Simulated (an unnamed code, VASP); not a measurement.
## Cross-check of ZnB2S4 between VASP and the unnamed code

Aim: how closely do two programs agree when they are given the same cell, functional and k mesh? The cell is generated by rule, not measured, and may not be a known phase. The cell is taken from a series of runs on this material, whose earlier steps may have relaxed, scaled, displaced or heated it; both programs get it as it stands.

Program: the unnamed code. Level of theory: plane waves, with VASP 6.6.1 beside it; LDA. Results are calculated unless marked as measured.

The structure was built from a prototype and need not be the compound's stable phase.

## Step 1: Set-up

It takes space group I-4 (No. 82, tetragonal). Conventional cell: a = 4.930 Å, b = 4.930 Å, c = 9.671 Å, α = 90.00°, β = 90.00°, γ = 90.00°. Zn has 4 S at 2.17 Å nearest. B has 4 S at 2.12 Å nearest. Nearest to B lie 4 S at 2.13 Å. Nearest to S lie 2 B at 2.12 to 2.13 Å and 1 Zn at 2.17 Å. Farther neighbours and most contacts between anions are not listed.

## Step 2: VASP: single point, LDA

With cell and atoms fixed, the geometry can't cause a difference; cores, projectors, grids and the points listed under the comparison can.

Lines of VASP's logs that name or quote its potential files are left out.

Contents of INCAR:

```
SYSTEM = ZnB2S4
PREC = Accurate
ENCUT = 500
EDIFF = 1E-06
NELM = 120
ISMEAR = 0
SIGMA = 0.1
LREAL = .FALSE.
ALGO = Normal
GGA = PW92
NBANDS = 28
LORBIT = 11
LWAVE = .FALSE.
LCHARG = .FALSE.
ISIF = 2
LASPH = .TRUE.
GGA_COMPAT = .FALSE.
EFERMI = MIDGAP
KPAR = 2
```

Contents of POSCAR:

```
ZnB2S4
1.0
   -2.4648000000      2.4648000000      4.8355800000
    2.4648000000     -2.4648000000      4.8355800000
    2.4648000000      2.4648000000     -4.8355800000
Zn B S
1 2 4
Direct
    0.2500000000      0.7500000000      0.5000000000
    0.0000000000      0.0000000000      0.0000000000
    0.7500000000      0.2500000000      0.5000000000
    0.3790134600      0.3704693200      0.5096743200
    0.6295306800      0.1392050000      0.0085441400
    0.8607950000      0.8693391400      0.4903256800
    0.1306608600      0.6209865400      0.9914558600
```

Contents of KPOINTS:

```
Automatic mesh
0
Gamma
6 6 6
0 0 0
```

Potentials, in the order of the species: Zn, B and S (LDA family, release 64).

Started as:

```
mpirun -np 2 vasp_std
```

Numbers of over 12 decimals in the logs are rounded to 6 here.

What it wrote:

```text
[banner, memory and clock lines left out]
running    2 mpi-ranks, on    1 nodes
 distrk:  each k-point on    1 cores,    2 groups
 distr:  one band on    1 cores,    1 groups

 POSCAR found type information on POSCAR ZnB S
 POSCAR found :  3 types and       7 ions
|                                                                             |
|               ----> ADVICE to this user running VASP <----                  |
|                                                                             |
|     You enforced a specific xc type in the INCAR file but a different       |
|     [... a line on the potential file left out ...]
|     I HOPE YOU KNOW WHAT YOU ARE DOING!                                     |
|                                                                             |

 LDA part: xc-table for (Slater(with rela. corr.)+PW92), standard interpolation
 POSCAR, INCAR and KPOINTS ok, starting setup
 FFT: planning ... GRIDC
 FFT: planning ... GRID_SOFT
 FFT: planning ... GRID
 WAVECAR not read
 entering main loop
       N       E                     dE             d eps       ncg     rms          rms(c)
DAV:   1     0.274452957428E+03    0.27445E+03   -0.18451E+04  2016   0.146E+03
DAV:   2    -0.465642215287E+01   -0.27911E+03   -0.26731E+03  2196   0.316E+02
DAV:   3    -0.368606499476E+02   -0.32204E+02   -0.31314E+02  2492   0.107E+02
DAV:   4    -0.378437253916E+02   -0.98308E+00   -0.97905E+00  2588   0.189E+01
DAV:   5    -0.378608548785E+02   -0.17129E-01   -0.17110E-01  2692   0.268E+00    0.157E+01
DAV:   6    -0.372389256973E+02    0.62193E+00   -0.17102E+00  2584   0.504E+01    0.106E+01
DAV:   7    -0.371513805896E+02    0.87545E-01   -0.13402E+00  2484   0.101E+01    0.286E+00
DAV:   8    -0.371418654487E+02    0.95151E-02   -0.55246E-02  2800   0.340E+00    0.603E-01
DAV:   9    -0.371378385545E+02    0.40269E-02   -0.17432E-02  2364   0.712E-01    0.155E-01
DAV:  10    -0.371377251808E+02    0.11337E-03   -0.19315E-03  2784   0.345E-01    0.984E-02
DAV:  11    -0.371377420300E+02   -0.16849E-04   -0.27971E-04  2564   0.157E-01    0.539E-02
DAV:  12    -0.371377492034E+02   -0.71734E-05   -0.92110E-05  2628   0.244E-01    0.141E-02
DAV:  13    -0.371377456704E+02    0.35330E-05   -0.53293E-05  2580   0.226E-01    0.780E-03
DAV:  14    -0.371377449802E+02    0.69014E-06   -0.56476E-06  2692   0.476E-02
   1 F= -.37137745E+02 E0= -.37137745E+02  d E =-.159314E-63
```

OUTCAR, selected parts (step 2):

```text
ion  position               nearest neighbor table
   1  0.250  0.750  0.500-   7 2.17   6 2.17   5 2.17   4 2.17
   2  0.000  0.000  0.000-   5 2.12   4 2.12   6 2.12   7 2.12
   3  0.750  0.250  0.500-   6 2.13   7 2.13   4 2.13   5 2.13
   4  0.379  0.370  0.510-   2 2.12   3 2.13   1 2.17
   5  0.630  0.139  0.009-   2 2.12   3 2.13   1 2.17
   6  0.861  0.869  0.490-   2 2.12   3 2.13   1 2.17
   7  0.131  0.621  0.991-   2 2.12   3 2.13   1 2.17

  LATTYP: Found a body centered tetragonal cell.
 ALAT       =     4.9296000000
 C/A-ratio  =     1.9618549172

 Subroutine GETGRP returns: Found  4 space group operations
 (whereof  4 operations were pure point group operations)

The static configuration has the point symmetry S_4 .

 Found     36 irreducible k-points:

   k-points           NKPTS =     36   k-points in BZ     NKDIM =     36   number of bands    NBANDS=     28

   dimension x,y,z NGX =    48 NGY =   48 NGZ =   48
   dimension x,y,z NGXF=    96 NGYF=   96 NGZF=   96

   ENCUT  =  500.0 eV  36.75 Ry    6.06 a.u.  10.87 10.87 10.87*2*pi/ulx,y,z

   NELECT =      42.0000    total number of electrons

 k-points in reciprocal lattice and weights: Automatic mesh
   0.00000000  0.00000000  0.00000000       0.005
   0.16666667 -0.00000000  0.00000000       0.037
   0.33333333 -0.00000000  0.00000000       0.037
   0.50000000 -0.00000000  0.00000000       0.019
   0.16666667  0.16666667  0.00000000       0.037
   0.33333333  0.16666667  0.00000000       0.037
  -0.33333333 -0.16666667  0.50000000       0.037
   0.50000000  0.16666667  0.00000000       0.037
   0.50000000 -0.16666667 -0.33333333       0.037
[...]
-0.33333333 -0.33333333  0.33333333       0.009
   0.50000000  0.50000000  0.50000000       0.005

 average (electrostatic) potential at core
       1 -36.4762       2 -35.4781       3 -35.5252       4 -88.1859       5 -88.1859
       6 -88.1859       7 -88.1859

 E-fermi :   4.6844

 k-point     1 :       0.0000    0.0000    0.0000
  band No.  band energies     occupation
    ...
     17       0.9933      2.00000
     18       0.9933      2.00000
     19       3.4786      2.00000
     20       3.5023      2.00000
     21       3.5023      2.00000
     22       6.0638      0.00000
     23       6.3897      0.00000
     24       6.7794      0.00000
     25       7.4579      0.00000
     26       7.4579      0.00000
    ...

 k-point     2 :       0.1667   -0.0000    0.0000
  band No.  band energies     occupation
    ...
     17       0.9686      2.00000
     18       1.1296      2.00000
     19       2.6447      2.00000
     20       3.1827      2.00000
     21       3.3700      2.00000
     22       6.5369      0.00000
     23       6.8309      0.00000
     24       7.0324      0.00000
     25       7.3694      0.00000
     26       7.4441      0.00000
    ...

 k-point     3 :       0.3333   -0.0000    0.0000
  band No.  band energies     occupation
    ...
     17       1.1417      2.00000
     18       1.1876      2.00000
     19       1.7986      2.00000
     20       2.5998      2.00000
     21       3.0620      2.00000
     22       6.7567      0.00000
     23       7.1693      0.00000
     24       7.2678      0.00000
     25       7.8450      0.00000
     26       8.0148      0.00000
    ...

  Total       -8.5613588     -8.5613588     -8.6707831      0.0000000     -0.0000000      0.0000000
  in kB     -116.7296934   -116.7296934   -118.2216368      0.0000000     -0.0000000      0.0000000
  external PRESSURE =    -117.2270079 kB  Pullay stress =       0.0000000 kB

  energy-cutoff  :      500.00
  volume of cell :      117.51
      direct lattice vectors                 reciprocal lattice vectors
    -2.464800000  2.464800000  4.835580000     0.000000000  0.202856216  0.103400213
     2.464800000 -2.464800000  4.835580000     0.202856216  0.000000000  0.103400213
     2.464800000  2.464800000 -4.835580000     0.202856216  0.202856216  0.000000000

 POSITION                                       TOTAL-FORCE (eV/Angst)
 -----------------------------------------------------------------------------------
      2.46480      0.00000      2.41779         0.000000     -0.000000     -0.000000
      0.00000      0.00000      0.00000         0.000000     -0.000000     -0.000000
      0.00000      2.46480      2.41779         0.000000     -0.000000     -0.000000
      1.23519      1.27730      1.15961        -3.037504      0.765469     -0.760437
     -1.18750      1.22961      3.67597         0.765469      3.037504      0.760437
      1.22961      1.18750      5.99519         3.037504     -0.765469     -0.760437
      3.65230      1.23519     -1.15961        -0.765469     -3.037504      0.760437
 -----------------------------------------------------------------------------------
    total drift:                               -0.000002     -0.000002     -0.000002

  FREE ENERGIE OF THE ION-ELECTRON SYSTEM (eV)
  ---------------------------------------------------
  free  energy   TOTEN  =       -37.1377449802 eV

  energy  without entropy=      -37.1377449802  energy(sigma->0) =      -37.13774498

 total charge
# of ion       s       p       d       tot
------------------------------------------
    1        0.611   0.722   9.819  11.152
    2        0.612   0.891   0.000   1.502
    3        0.611   0.884   0.000   1.496
    4        1.339   2.337   0.000   3.676
    5        1.339   2.337   0.000   3.676
    6        1.339   2.337   0.000   3.676
    7        1.339   2.337   0.000   3.676
--------------------------------------------------
tot          7.188  11.846   9.819  28.854

[... 3 further parts left out ...]
```

The run ends at a pressure of -11.72 GPa, with forces up to 3.2 eV/Å.

## Step 3: unnamed code: single point, LDA

The unnamed code runs on its default PAW (the set named soft_2) files.

The same cell, functional (in two slightly different forms), mesh and smearing now go to the unnamed code, which takes its cutoff from its data sets.

Contents of input.yaml:

```yaml
crystal:
  lattice:
    - [-2.4648, 2.4648, 4.83558]
    - [2.4648, -2.4648, 4.83558]
    - [2.4648, 2.4648, -4.83558]
  atoms:
    - { symbol: Zn, position: [0.25, 0.75, 0.5] }
    - { symbol: B, position: [0.0, 0.0, 0.0] }
    - { symbol: B, position: [0.75, 0.25, 0.5] }
    - { symbol: S, position: [0.37901346, 0.37046932, 0.50967432] }
    - { symbol: S, position: [0.62953068, 0.139205, 0.00854414] }
    - { symbol: S, position: [0.860795, 0.86933914, 0.49032568] }
    - { symbol: S, position: [0.13066086, 0.62098654, 0.99145586] }
kpoints:
  mp_grid: { grid: [6, 6, 6] }
hamiltonian:
  xc: lda
scf:
  occupations: { method: gaussian, width: 0.1 }
output:
  forces: true
  stress: true
  eigenvalues: true
```

Started as:

```
dft run input.yaml --threads 8 --pin off --max-ram 14336MiB --backend cpu --events-out ev --progress --plain --runs-dir out
```

What it wrote:

```text
Engine: dft, x86_64-unknown-linux-gnu
Pseudopotentials: kind: paw
Pseudopotential: Zn, paw, valence charge 12, recommended cutoff 420 eV (normal), Zn.paw
Pseudopotential: B, paw, valence charge 3, recommended cutoff 420 eV (normal), B.paw
Pseudopotential: S, paw, valence charge 6, recommended cutoff 420 eV (normal), S.paw
Functional definition: SPW92
  exchange = slater_x
  correlation = pw_c
Crystal: 7 atoms, lattice volume = 117.509 Å³
Basis set: ecut = 420 eV, 2301 PW (Γ)
Bands: 28, of which v1, the nominal top of the filled ones, is band 21 counted from 1 (20 counted from 0)
Symmetry: 4 space group operations
Space group: I-4 (ITA 82), of the structure as read, at distance tolerance 4.9e-5 Å
k-points: 36 of 216 (time reversal used)
Non-local potential: Zn, projectors of the file, l = 0: 2, l = 1: 2, l = 2: 3, l = 3: 1
Non-local potential: B, projectors of the file, l = 0: 2, l = 1: 2, l = 2: 1
Non-local potential: S, projectors of the file, l = 0: 2, l = 1: 2, l = 2: 2
PAW form: soft (Blöchl's): semilocal exchange-correlation on the pseudo side does not see the compensation charge
PAW frozen core: Zn, regenerated for the run's functional, and the local potential with it (the file was generated under x = pbe(κ = 0.804, μ = 0.219515), c = pbe(β = 0.066725))
PAW frozen core: B, regenerated for the run's functional, and the local potential with it (the file was generated under x = pbe(κ = 0.804, μ = 0.219515), c = pbe(β = 0.066725))
PAW frozen core: S, regenerated for the run's functional, and the local potential with it (the file was generated under x = pbe(κ = 0.804, μ = 0.219515), c = pbe(β = 0.066725))
PAW one-centre angular grid: Zn, 590 points (default); XC on 64 Gauss nodes
PAW one-centre angular grid: B, 110 points (default); XC on 64 Gauss nodes
PAW one-centre angular grid: S, 110 points (default); XC on 64 Gauss nodes
Initial density: superposition of atomic densities (neutral atoms: chi_scale 0, normalization atom), corrected by the library's trained network
Initial wavefunctions: pseudopotential atomic-orbital guess
Functional: x = slater, c = lda
SCF iter   1: F=—  HF=-7025.518373 eV  |F-HF|=—  |Δ(HF+E_count)|=         —  Δρ=4.91e-3  dr2=1.99e-2  ethr=1.77e-3  ⟨swp⟩=6.2  Hψ=4853  notcnv=0
preconditioner: auto → Resta (q_TF=auto, 2.298 Å⁻¹)  ε∞=5.8  [insulator: Δε(μ)=2.322 eV  Ē_g=10.174 eV  σ=0.100 eV  W_gap=1.00  n_scr=22 (ndim 8)  ℏωp=22.2 eV  f_vac=0.000  D(μ)=0.00/eV (n_scr^D=0)  ε∞_Penn≈5.8]
SCF iter   2: F=—  HF=-7025.514450 eV  |F-HF|=—  |Δ(HF+E_count)|=   3.92e-3  Δρ=2.69e-3  dr2=7.38e-3  ethr=4.74e-5  ⟨swp⟩=2.2  Hψ=1687  notcnv=0
SCF iter   3: F=—  HF=-7025.514059 eV  |F-HF|=—  |Δ(HF+E_count)|=   3.90e-4  Δρ=2.05e-3  dr2=2.90e-3  ethr=1.76e-5  ⟨swp⟩=2.0  Hψ=1544  notcnv=0
SCF iter   4: F=—  HF=-7025.512600 eV  |F-HF|=—  |Δ(HF+E_count)|=   1.46e-3  Δρ=2.68e-4  dr2=9.65e-5  ethr=6.90e-6  ⟨swp⟩=2.1  Hψ=1626  notcnv=0
SCF iter   5: F=—  HF=-7025.512605 eV  |F-HF|=—  |Δ(HF+E_count)|=   5.28e-6  Δρ=1.07e-4  dr2=1.62e-5  ethr=2.30e-7  ⟨swp⟩=2.0  Hψ=1721  notcnv=0
SCF iter   6: F=—  HF=-7025.512604 eV  |F-HF|=—  |Δ(HF+E_count)|=   1.44e-6  Δρ=3.22e-5  dr2=1.35e-6  ethr=3.86e-8  ⟨swp⟩=2.1  Hψ=1552  notcnv=0
SCF iter   7: F=—  HF=-7025.512604 eV  |F-HF|=—  |Δ(HF+E_count)|=   4.27e-7  Δρ=1.15e-5  dr2=1.69e-7  ethr=3.20e-9  ⟨swp⟩=2.0  Hψ=1529  notcnv=0
SCF iter   8: F=-7025.512604 eV  HF=-7025.512604 eV  |F-HF|=8.55e-11  |Δ(HF+E_count)|=   1.95e-9  Δρ=1.87e-6  dr2=4.38e-9  ethr=2.38e-10  ⟨swp⟩=8.2  Hψ=4261  notcnv=0
SCF 1 converged in 8 iterations: F = -7025.512604 eV  dr2 = 4.38e-9
  greatest PAW one-centre occupation: 0.982 electrons in one spin orbital (limit 2), on the Zn atom at site 0 (counted from 0), in its partial waves of l = 2
SCF converged after 8 iterations
Free energy (F): -7025.512604 eV
Harris-Foulkes:  -7025.512604 eV  (|F-HF|=8.55e-11)
Internal energy: -7025.512604 eV  (E = F + TS)
E sigma→0 (E₀):  -7025.512604 eV
Fermi energy:    6.827243 eV
--- Per-component energies (eV) ---
  E_band       = -13.342666
  E_kinetic    = 638.630956
  E_local      = -2670.306877  (includes V_loc(G=0)·N_el)
  E_nonlocal   = 755.654615
  E_hartree    = 1078.131436
  E_xc         = -579.389889
  E_vxc        = -473.952115  (∫ρ·V_xc dr)
  E_paw        = -4172.186834  (= ΣΔE_a)
  E_vpaw       = -419.630761  (= ΣTr[D̂ρ^β])
  E_aug_tail   = -0.000358  (compensation charges beyond the density's cutoff)
  E_ewald      = -2078.307253
  E_core_change = 2.261600  (= ΣΔE_core)
  E_smearing   = -0.000000  (= −TS)
  E_closure    = -0.000000  (closes the sum)
  Σ components = -7025.512604   (vs F -7025.512604, Δ=0.00e0)
--- Forces (eV/Å), atoms counted from 1 ---
  atom   1  Zn     0.00000000    -0.00000000    -0.00000000
  atom   2  B     -0.00000000     0.00000000     0.00000000
  atom   3  B      0.00000000     0.00000000    -0.00000000
  atom   4  S     -3.01010042     0.75386993    -0.74853665
  atom   5  S      0.75386993     3.01010042     0.74853665
  atom   6  S      3.01010042    -0.75386993    -0.74853665
  atom   7  S     -0.75386993    -3.01010042     0.74853665
  max |Σ_I F_I| component: 7.77e-16 eV/Å
--- Stress (GPa, compression-positive) ---
      -11.644418      -0.000000      -0.000000
        0.000000     -11.644418       0.000000
       -0.000000       0.000000     -11.804894
  P = ⅓ Tr σ = -11.6979 GPa (-116.979 kbar)
--- Band table (eV; the first three rows and the last of 36) ---
  k-point 0: bands = [... 17 lower, 3.1429, 5.6287, 5.6528, 5.6528, 8.1937, 8.5115, 8.8998, 9.5825, ... 3 higher]
  k-point 1: bands = [... 17 lower, 3.4663, 4.4880, 5.0667, 5.5762, 8.4969, 9.0869, 9.6150, 9.7221, ... 3 higher]
  k-point 2: bands = [... 17 lower, 3.8350, 4.1585, 4.6661, 5.3934, 8.7112, 8.8831, 9.7914, 10.2598, ... 3 higher]
  k-point 35: bands = [... 17 lower, 3.6029, 3.6029, 4.6369, 4.6369, 7.9988, 8.0407, 8.2961, 8.2961, ... 3 higher]
```

It took 1.9 s on 8 threads of Intel Xeon 6975P-C (Granite Rapids), shared host; peak memory 0.52 GiB.

The run ends at a pressure of -11.70 GPa, with forces up to 3.2 eV/Å.

## Step 4: Comparison

Known differences besides the potentials themselves: the cutoff is 420 eV in the unnamed code and 500 eV in VASP; VASP's log shows a relativistic correction to its local exchange, the unnamed code's none. Total energies have different zeros and are not compared.

The two programs side by side:

```
              quantity  unnamed   VASP  difference
        pressure (GPa)  -11.70  -11.72       +0.02
gap on the k mesh (eV)   2.346   2.364      -0.018
```

Forces (eV/Å; atoms numbered as in POSCAR):

```
atom        unnamed x, y, z           VASP x, y, z
 Zn1    0.000, 0.000, 0.000    0.000, 0.000, 0.000
  B2    0.000, 0.000, 0.000    0.000, 0.000, 0.000
  B3    0.000, 0.000, 0.000    0.000, 0.000, 0.000
  S4  -3.010, 0.754, -0.749  -3.038, 0.765, -0.760
  S5    0.754, 3.010, 0.749    0.765, 3.038, 0.760
  S6  3.010, -0.754, -0.749  3.038, -0.765, -0.760
  S7  -0.754, -3.010, 0.749  -0.765, -3.038, 0.760
```

The forces differ by 14 meV/Å r.m.s., which is 1.0 % of the r.m.s. force of 1.407 eV/Å (both taken over all components). A gap on the mesh is an upper bound, since the band edges may lie between its points.

## Step 5: Outcome

```
r.m.s. force difference (single point, LDA) : 0.99 % of the r.m.s. force
```

What this shows: The r.m.s. force difference is 0.99 % of the r.m.s. force (single point, LDA), within the 3 % picked in this series as the mark of a large difference. Such differences can come from data sets, numerical settings and the points named under the comparisons, not from the functional's error against experiment.

[Lines on the potential files, build, host, timing and source positions are cut from VASP's logs without a mark.]

[Logs are printed without paths, hosts, clocks, repeated set-up lines and the standing remarks that a program may print on its own settings, such as how far it seeks lower states.]

[Hosts, paths, dates, database ids (printed as entryN), source tags and the programs' standing remarks are cut or masked in the printed files.]

[VASP runs that did not converge can be left out without a line of their own.]
